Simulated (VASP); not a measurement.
# Cu5C2 in VASP: further runs

The runs below take Cu5C2 through single point, with LDA, PBE, PBE+D3(BJ).

All numbers are computed with VASP 6.6.1; they aren't measurements. Logs are shortened: lines on timing, memory, paths and dates and some standing lists are left out, and cuts for length are marked.

### 1 The structure

The cell holds a slab with vacuum, 7 atoms: a = 2.556 Å, b = 2.556 Å, c = 24.948 Å, α = 90.00°, β = 90.00°, γ = 120.00°.

The cell was built by a generator and needn't be a form met in nature.

### 2 Single point, LDA

INCAR reads:

```
ALGO = Normal ; EDIFF = 1E-6
ENCUT = 520 ; GGA = CA
ISIF = 2 ; ISMEAR = -1
LASPH = T ; LCHARG = F
LREAL = F ; LWAVE = F
NBANDS = 40 ; NELM = 60
PREC = Accurate ; SIGMA = 0.05
```

KPOINTS reads:

```
k-points
0
Gamma
  12 12 1
```

POSCAR reads:

```
Cu5C2
1.0
    2.5560000000      0.0000000000      0.0000000000
   -1.2780000000      2.2135609321      0.0000000000
    0.0000000000      0.0000000000     24.9480000000
Cu C
5 2
Direct
    0.0000000000      0.0000000000      0.2605419272
    0.3333333333      0.6666666667      0.3441959275
    0.6666666667      0.3333333333      0.4278499278
    0.0000000000      0.0000000000      0.5115039282
    0.3333333333      0.6666666667      0.5951579285
    0.3333333333      0.6666666667      0.7394580728
    0.6666666667      0.3333333333      0.7394580728
```

Potentials or basis: VASP PAW LDA potentials, release 64 (Cu, C).

Launch:

```
> cat potpaw_LDA.64/Cu/POTCAR potpaw_LDA.64/C/POTCAR > POTCAR
> mpirun -np 1 vasp_std > vasp.out
```

OUTCAR:

```text
EDIFF = 1E-6
   ENCUT = 520
   GGA = CA
   ISIF = 2
   ISMEAR = -1
   LASPH = T
   LREAL = F
   NELM = 60
   PREC = Accurate

 ion  position               nearest neighbor table
   1  0.000  0.000  0.261-   2 2.56   2 2.56   2 2.56
   2  0.333  0.667  0.344-   3 2.56   1 2.56   3 2.56   1 2.56   1 2.56   3 2.56
   3  0.667  0.333  0.428-   2 2.56   2 2.56   2 2.56   4 2.56   4 2.56   4 2.56
   4  0.000  0.000  0.512-   5 2.56   5 2.56   5 2.56   3 2.56   3 2.56   3 2.56
   5  0.333  0.667  0.595-   4 2.56   4 2.56   4 2.56
   6  0.333  0.667  0.739-   7 1.48   7 1.48   7 1.48
   7  0.667  0.333  0.739-   6 1.48   6 1.48   6 1.48

  LATTYP: Found a hexagonal cell.
 ALAT       =     2.5560000000
 C/A-ratio  =     9.7605633803

  Lattice vectors:

 A1 = (   2.5560000000,   0.0000000000,   0.0000000000)
 A2 = (  -1.2780000000,   2.2135609321,   0.0000000000)
 A3 = (   0.0000000000,   0.0000000000,  24.9480000000)

Analysis of symmetry for initial positions (statically):
=====================================================================
 Subroutine PRICEL returns:
 Original cell was already a primitive cell.

 Routine SETGRP: Setting up the symmetry group for a
 hexagonal supercell.

 Subroutine GETGRP returns: Found  6 space group operations
 (whereof  6 operations were pure point group operations)
 out of a pool of 24 trial point group operations.

The static configuration has the point symmetry C_3v.

Analysis of symmetry for dynamics (positions and initial velocities):
=====================================================================
 Subroutine PRICEL returns:
 Original cell was already a primitive cell.

 Routine SETGRP: Setting up the symmetry group for a
 hexagonal supercell.

 Subroutine GETGRP returns: Found  6 space group operations
 (whereof  6 operations were pure point group operations)
 out of a pool of 24 trial point group operations.

The dynamic configuration has the point symmetry C_3v.

 Subroutine INISYM returns: Found  6 space group operations
 (whereof  6 operations are pure point group operations),
 and found     1 'primitive' translations

----------------------------------------------------------------------------------------

                                     Primitive cell

  volume of cell :     141.1523

  direct lattice vectors                    reciprocal lattice vectors
     2.556000000  0.000000000  0.000000000     0.391236307  0.225880387  0.000000000
    -1.278000000  2.213560932  0.000000000     0.000000000  0.451760774  0.000000000
     0.000000000  0.000000000 24.948000000     0.000000000  0.000000000  0.040083373

  length of vectors
     2.556000000  2.556000000 24.948000000     0.451760774  0.451760774  0.040083373

  position of ions in fractional coordinates (direct lattice)
     0.000000000  0.000000000  0.260541927
     0.333333333  0.666666667  0.344195928
     0.666666667  0.333333333  0.427849928
     0.000000000  0.000000000  0.511503928
     0.333333333  0.666666667  0.595157929
     0.333333333  0.666666667  0.739458073
     0.666666667  0.333333333  0.739458073

  ion indices of the primitive-cell ions
   primitive index   ion index
                 1           1
                 2           2
                 3           3
                 4           4
                 5           5
                 6           6
                 7           7

----------------------------------------------------------------------------------------

 KPOINTS: k-points

Automatic generation of k-mesh.
 Grid dimensions read from file:
 generate k-points for:   12   12    1

 Generating k-lattice:

  Cartesian coordinates                     Fractional coordinates (reciprocal lattice)
     0.032603026  0.018823366  0.000000000     0.083333333 -0.000000000  0.000000000
     0.000000000  0.037646731  0.000000000     0.000000000  0.083333333  0.000000000
     0.000000000  0.000000000  0.040083373     0.000000000  0.000000000  1.000000000

  Length of vectors
     0.037646731  0.037646731  0.040083373

  Shift w.r.t. Gamma in fractional coordinates (k-lattice)
     0.000000000  0.000000000  0.000000000

 Subroutine IBZKPT returns following result:
 ===========================================

 Found     19 irreducible k-points:

 Following reciprocal coordinates:
            Coordinates               Weight
  0.000000  0.000000  0.000000      1.000000
  0.083333 -0.000000  0.000000      6.000000
  0.166667  0.000000  0.000000      6.000000
  0.250000  0.000000  0.000000      6.000000
  0.333333  0.000000  0.000000      6.000000
  0.416667  0.000000  0.000000      6.000000
[... 11 lines left out ...]
  0.333333  0.250000  0.000000     12.000000
  0.333333  0.333333  0.000000      2.000000
   k-points           NKPTS =     19   k-points in BZ     NKDIM =     19   number of bands    NBANDS=     40
   number of dos      NEDOS =    301   number of ions     NIONS =      7
   total plane-waves  NPLWV =  76800
   dimension x,y,z NGX =    20 NGY =   20 NGZ =  192
   dimension x,y,z NGXF=    40 NGYF=   40 NGZF=  384
   ions per type =               5   2
   NGX,Y,Z   is equivalent  to a cutoff of  13.01, 13.01, 12.79 a.u.
   NGXF,Y,Z  is equivalent  to a cutoff of  26.02, 26.02, 25.59 a.u.
 SYSTEM =  unknown system
   PREC   = accura    normal or accurate (medium, high low for compatibility)
   ISTART =      0    job   : 0-new  1-cont  2-samecut
   ICHARG =      2    charge: 1-file 2-atom 10-const
   ISPIN  =      1    spin polarized calculation?
   LNONCOLLINEAR =      F non collinear calculations
   LSORBIT =      F    spin-orbit coupling
   LASPH  =      T    aspherical Exc in radial PAW
   ENCUT  =  520.0 eV  38.22 Ry    6.18 a.u.   4.75  4.75 46.39*2*pi/ulx,y,z
   NELM   =     60;   NELMIN=  2; NELMDL= -5     # of ELM steps
   EDIFF  = 0.1E-05   stopping-criterion for ELM
   LREAL  =      F    real-space projection
   EDIFFG = 0.1E-04   stopping-criterion for IOM
   NSW    =      0    number of steps for IOM
   IBRION =     -1    ionic relax: 0-MD 1-quasi-New 2-CG
   NFREE  =      0    steps in history (QN), initial steepest desc. (CG)
   ISIF   =      2    stress and relaxation
   ISYM   =      2    0-nonsym 1-usesym 2-fastsym
   POTIM  = 0.5000    time-step for ionic-motion
   TEBEG  =    0.0;   TEEND  =   0.0 temperature during run
   PSTRESS=    0.0 pullay stress
   NELECT =      63.0000    total number of electrons
   NUPDOWN=      -1.0000    fix difference up-down
   EMIN   =  10.00;   EMAX   =-10.00  energy-range for DOS
   EFERMI =   0.00;   METHOD = LEGACY
   ISMEAR =    -1;   SIGMA  =   0.05  broadening in eV -4-tet -1-fermi 0-gaus
   EFERMI_NEDOS =   21; number of points for ismear=-14 and -15
   IALGO  =     38    algorithm
   IMIX   =      4    mixing-type and parameters
     AMIX     =   0.40;   BMIX     =  1.00
     AMIX_MAG =   1.60;   BMIX_MAG =  1.00
  volume/ion in A,a.u.               =      20.16       136.08
  Fermi-wavevector in a.u.,A,eV,Ry     =   1.251101  2.364238 21.296565  1.565253
  Thomas-Fermi vector in A             =   2.385064
   LORBIT       =      0    0 simple, 1 ext, 2 COOP (PROOUT), +10 PAW based schemes
   GGA     = CA    functional components
   LHFCALC =     F    Hartree Fock is set to
   AEXX    =    0.0000 exact exchange contribution
   IVDW    =     0    specifies the selected vdW correction
   LEPSILON=     F    determine dielectric tensor
   LRPA    =     F    only Hartree local field effects (RPA)
 non-spin polarized calculation
  energy-cutoff  :      520.00
  volume of cell :      141.15
 maximum number of plane-waves:      3828
 NGX is ok and might be reduce to    20
   NGX =  9   NGY =  9   NGZ = 93

 number of electron      63.0000005 magnetization

 Free energy of the ion-electron system (eV)
  ---------------------------------------------------
  ext. energy  EPLUGINS =         0.00000000
  ---------------------------------------------------
  free energy    TOTEN  =       -42.07243923 eV

  energy without entropy =      -42.05433255  energy(sigma->0) =      -42.06338589

 E-fermi :   1.3857     XC(G=0):  -7.6237

 val. band max:        1.3665888265   @ k =   0.3333   0.3333   0.0000
 cond. band min:       1.4121045039   @ k =   0.2500   0.0833   0.0000
 fundamental gap:      0.0455156774
 Fermi energy:         1.3856686956

 k-point     1 :       0.0000    0.0000    0.0000
  band No.  band energies     occupation
      1     -17.0770      2.00000
      2      -7.5873      2.00000
      3      -6.7503      2.00000
      4      -5.7026      2.00000
      5      -5.3375      2.00000
      6      -4.1757      2.00000
[... 32 lines left out ...]
     39       7.8839      0.00000
     40       8.5989      0.00000

 k-point     2 :       0.0833   -0.0000    0.0000
  band No.  band energies     occupation
      1     -16.9240      2.00000
      2      -7.3649      2.00000
      3      -6.5344      2.00000
      4      -5.5160      2.00000
      5      -5.1403      2.00000
      6      -3.9931      2.00000
[... 32 lines left out ...]
     39       8.0795      0.00000
     40       8.7763      0.00000

 k-point     3 :       0.1667    0.0000    0.0000
  band No.  band energies     occupation
      1     -16.4668      2.00000
      2      -6.7148      2.00000
      3      -5.9102      2.00000
      4      -4.9690      2.00000
      5      -4.5826      2.00000
      6      -3.8200      2.00000
[... 638 lines left out ...]
  band No.  band energies     occupation
      1     -11.7971      2.00000
      2     -10.0278      2.00000
      3      -7.6878      2.00000
      4      -2.8194      2.00000
      5      -2.7904      2.00000
      6      -2.6344      2.00000
[... 32 lines left out ...]
     39       8.0605      0.00000
     40       8.5439      0.00000

 k-point    19 :       0.3333    0.3333    0.0000
  band No.  band energies     occupation
      1     -10.6854      2.00000
      2     -10.6854      2.00000
      3      -8.4425      2.00000
      4      -2.5868      2.00000
      5      -2.5335      2.00000
      6      -2.5326      2.00000
[... 32 lines left out ...]
     39       7.3793      0.00000
     40       8.0257      0.00000

------------------------ aborting loop because EDIFF is reached ----------------------------------------

  FORCE on cell =-STRESS in cart. coord.  units (eV):
  Direction    XX          YY          ZZ          XY          YZ          ZX
  --------------------------------------------------------------------------------------
  -------------------------------------------------------------------------------------
  Total      -10.8719796    -10.8719796     -4.4601758     -0.0000000      0.0000000      0.0000000
  in kB     -123.4045426   -123.4045426    -50.6261026     -0.0000000      0.0000000      0.0000000
  external PRESSURE =     -99.1450626 kB  Pullay stress =       0.0000000 kB

 VOLUME and BASIS-vectors are now :
 -----------------------------------------------------------------------------
  energy-cutoff  :      520.00
  volume of cell :      141.15
      direct lattice vectors                 reciprocal lattice vectors
     2.556000000  0.000000000  0.000000000     0.391236307  0.225880387  0.000000000
    -1.278000000  2.213560932  0.000000000     0.000000000  0.451760774  0.000000000
     0.000000000  0.000000000 24.948000000     0.000000000  0.000000000  0.040083373

 POSITION                                       TOTAL-FORCE (eV/Angst)
 -----------------------------------------------------------------------------------
      0.00000      0.00000      6.50000         0.000000      0.000000      0.493514
     -0.00000      1.47571      8.58700        -0.000000      0.000000      0.014064
      1.27800      0.73785     10.67400         0.000000     -0.000000      0.002119
      0.00000      0.00000     12.76100        -0.000000     -0.000000     -0.009579
     -0.00000      1.47571     14.84800        -0.000000     -0.000000     -0.437980
     -0.00000      1.47571     18.44800         0.000000      0.000000     -0.037794
      1.27800      0.73785     18.44800         0.000000     -0.000000     -0.024343
 -----------------------------------------------------------------------------------
    total drift:                                0.000000      0.000000     -0.000027

  FREE ENERGIE OF THE ION-ELECTRON SYSTEM (eV)
  ---------------------------------------------------
  free  energy   TOTEN  =       -42.0724392281 eV

  energy  without entropy=      -42.0543325503  energy(sigma->0) =      -42.06338589
```

It took 96 s on 1 thread of Intel Xeon 6975P-C (Granite Rapids), shared host; peak memory 0.26 GiB.

Results:

| Property | Result |
| --- | --- |
| Free energy | -42.0724 eV |
| Largest force | 0.494 eV/Å |
| Band gap on the k mesh | none (metal or under the smearing width) |

Forces on the atoms (eV/Å):
```
Cu   0.000  0.000  0.494
Cu   0.000  0.000  0.014
Cu   0.000  0.000  0.002
Cu   0.000  0.000 -0.010
Cu   0.000  0.000 -0.438
C    0.000  0.000 -0.038
C    0.000  0.000 -0.024
```

### 3 Single point, PBE

Edit INCAR of step 2 so:

```diff
@@ -1,3 +1,3 @@
 ALGO = Normal ; EDIFF = 1E-6
-ENCUT = 520 ; GGA = CA
+ENCUT = 520 ; GGA = PE
 ISIF = 2 ; ISMEAR = -1
```

KPOINTS is that of step 2.

POSCAR is that of step 2.

Potentials or basis: VASP PAW PBE potentials, release 64 (Cu, C).

Launch:

```
> cat potpaw_PBE.64/Cu/POTCAR potpaw_PBE.64/C/POTCAR > POTCAR
> mpirun -np 1 vasp_std > vasp.out
```

OUTCAR:

```text
EDIFF = 1E-6
   ENCUT = 520
   GGA = PE
   ISIF = 2
   ISMEAR = -1
   LASPH = T
   LREAL = F
   NELM = 60
   PREC = Accurate

 ion  position               nearest neighbor table
   1  0.000  0.000  0.261-   2 2.56   2 2.56   2 2.56
   2  0.333  0.667  0.344-   3 2.56   1 2.56   3 2.56   1 2.56   1 2.56   3 2.56
   3  0.667  0.333  0.428-   2 2.56   2 2.56   2 2.56   4 2.56   4 2.56   4 2.56
   4  0.000  0.000  0.512-   5 2.56   5 2.56   5 2.56   3 2.56   3 2.56   3 2.56
[... 1022 lines left out ...]
  -------------------------------------------------------------------------------------
  Total       -4.6372879     -4.6372879     -0.0432124      0.0000000      0.0000000      0.0000000
  in kB      -52.6364477    -52.6364477     -0.4904904      0.0000000      0.0000000      0.0000000
  external PRESSURE =     -35.2544619 kB  Pullay stress =       0.0000000 kB

 VOLUME and BASIS-vectors are now :
 -----------------------------------------------------------------------------
  energy-cutoff  :      520.00
  volume of cell :      141.15
      direct lattice vectors                 reciprocal lattice vectors
     2.556000000  0.000000000  0.000000000     0.391236307  0.225880387  0.000000000
    -1.278000000  2.213560932  0.000000000     0.000000000  0.451760774  0.000000000
     0.000000000  0.000000000 24.948000000     0.000000000  0.000000000  0.040083373

 POSITION                                       TOTAL-FORCE (eV/Angst)
 -----------------------------------------------------------------------------------
      0.00000      0.00000      6.50000        -0.000000      0.000000      0.002218
     -0.00000      1.47571      8.58700        -0.000000      0.000000      0.008447
      1.27800      0.73785     10.67400        -0.000000      0.000000      0.003082
      0.00000      0.00000     12.76100         0.000000      0.000000     -0.003645
     -0.00000      1.47571     14.84800         0.000000     -0.000000     -0.031827
     -0.00000      1.47571     18.44800         0.000000      0.000000      0.005765
      1.27800      0.73785     18.44800         0.000000      0.000000      0.015960
 -----------------------------------------------------------------------------------
    total drift:                                0.000003      0.000000      0.000226

  FREE ENERGIE OF THE ION-ELECTRON SYSTEM (eV)
  ---------------------------------------------------
  free  energy   TOTEN  =       -35.9953710829 eV

  energy  without entropy=      -35.9776126269  energy(sigma->0) =      -35.98649185
```

stdout:

```text
POSCAR found type information on POSCAR CuC
 POSCAR found :  2 types and       7 ions
 scaLAPACK will be used
 LDA part: xc-table for (Slater+PW92), standard interpolation
 POSCAR, INCAR and KPOINTS ok, starting setup
 FFT: planning ... GRIDC
 FFT: planning ... GRID_SOFT
 FFT: planning ... GRID
 WAVECAR not read
 entering main loop
```

Run time: 99 s. Hardware: 1 thread of Intel Xeon 6975P-C (Granite Rapids), shared host; peak memory 0.3 GiB.

What came out:

```
Free energy            : -35.9954 eV
Largest force          : 0.032 eV/Å
Band gap on the k mesh : none (metal or under the smearing width)
```

Forces in eV/Å, atoms in the order of the input:
```
Cu   0.000  0.000  0.002
Cu   0.000  0.000  0.008
Cu   0.000  0.000  0.003
Cu   0.000  0.000 -0.004
Cu   0.000  0.000 -0.032
C    0.000  0.000  0.006
C    0.000  0.000  0.016
```

### 4 Single point, PBE+D3(BJ)

INCAR reads:

```
ALGO = Normal ; EDIFF = 1E-6
ENCUT = 520 ; GGA = PE
ISIF = 2 ; ISMEAR = -1
IVDW = 12 ; LASPH = T
LCHARG = F ; LREAL = F
LWAVE = F ; NBANDS = 40
NELM = 60 ; PREC = Accurate
SIGMA = 0.05
```

KPOINTS is that of step 3.

POSCAR is that of step 3.

Launch:

```
> cat potpaw_PBE.64/Cu/POTCAR potpaw_PBE.64/C/POTCAR > POTCAR
> mpirun -np 1 vasp_std > vasp.out
```

Run time: 1.7 min. Hardware: 1 thread of Intel Xeon 6975P-C (Granite Rapids), shared host; peak memory 0.31 GiB.

Results (log left out):

```
Free energy                : -38.6174 eV
Largest force              : 0.163 eV/Å
Band gap on the k mesh     : none (metal or under the smearing width)
Dispersion energy per atom : -0.375 eV
```

Forces on the atoms (eV/Å):
```
Cu   0.000  0.000  0.163
Cu   0.000  0.000  0.101
Cu   0.000  0.000  0.007
Cu   0.000  0.000 -0.078
Cu   0.000  0.000 -0.103
C    0.000  0.000 -0.050
C    0.000  0.000 -0.040
```

Levels at points of the mesh, in eV from the Fermi level:
| k point | band 28 | band 29 | band 30 | band 31 | band 32 | band 33 | band 34 | band 35 | band 36 | band 37 |
| --- | --- | --- | --- | --- | --- | --- | --- | --- | --- | --- |
| (0.00, 0.00, 0.00) | -1.89 | -1.89 | -1.68 | -1.68 | -1.58 | -1.58 | -0.93 | -0.22 | 3.93 | 4.38 |
| (0.50, 0.00, 0.00) | -1.35 | -1.34 | -0.34 | 0.51 | 1.08 | 1.39 | 1.55 | 1.72 | 4.17 | 4.96 |

### 5 The runs side by side

| level | potentials or basis | gap on the mesh (eV) | largest force (eV/Å) |
| --- | --- | --- | --- |
| LDA | VASP PAW LDA potentials, release 64 (Cu, C) | none | 0.49 |
| PBE | VASP PAW PBE potentials, release 64 (Cu, C) | none | 0.03 |
| PBE+D3(BJ) | VASP PAW PBE potentials, release 64 (Cu, C) | none | 0.16 |

Alike in all rows: task single point; no spin polarisation; cell as given; k mesh 12 × 12 × 1; cutoff (eV) 520; smearing fermi-dirac 0.05 eV.

Total energies depend on the potentials used, so only differences within one code and one set of settings carry meaning.
